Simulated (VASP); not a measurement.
Consider the following.

```
CELL_PARAMETERS angstrom
      0.00000     3.26896     3.26896
      3.26896     0.00000     3.26896
      3.26896     3.26896     0.00000
ATOMIC_POSITIONS crystal
  Sn 0.00000 0.00000 0.00000
  Sn 0.25000 0.25000 0.25000
```

Calculation: PBEsol GGA with spin-orbit coupling, VASP's PBE PAW potentials (set 64) (plane waves; VASP 6.6.1). Numerical set-up: 400 eV cut-off, 9×9×9 Γ-centred mesh, Gaussian smearing of 0.050 eV, potentials Sn_d.

Q: Give the energies of bands 23 to 35 at the high-symmetry points, in eV from the Fermi level.

A: 
| band | Γ | X | U | L | W |
|---|---|---|---|---|---|
| 23 | -0.85 | -7.47 | -6.99 | -6.25 | -7.39 |
| 24 | -0.85 | -7.47 | -6.99 | -6.25 | -7.39 |
| 25 | -0.36 | -2.42 | -3.32 | -1.31 | -3.07 |
| 26 | -0.36 | -2.42 | -3.32 | -1.31 | -3.07 |
| 27 | 0.29 | -2.42 | -2.06 | -0.90 | -2.90 |
| 28 | 0.29 | -2.42 | -2.06 | -0.90 | -2.90 |
| 29 | 0.29 | 0.78 | 1.04 | -0.12 | 3.15 |
| 30 | 0.29 | 0.78 | 1.04 | -0.12 | 3.15 |
| 31 | 1.82 | 0.78 | 3.27 | 3.08 | 3.46 |
| 32 | 1.82 | 0.78 | 3.27 | 3.08 | 3.46 |
| 33 | 2.29 | 7.51 | 5.58 | 3.29 | 3.96 |
| 34 | 2.29 | 7.51 | 5.58 | 3.29 | 3.96 |
| 35 | 2.29 | 7.51 | 5.92 | 5.53 | 3.98 |

It has no gap at this level: it comes out as a metal or semimetal.

The compound is Sn in the diamond structure, grey tin, stable below 13 °C. It was relaxed first.
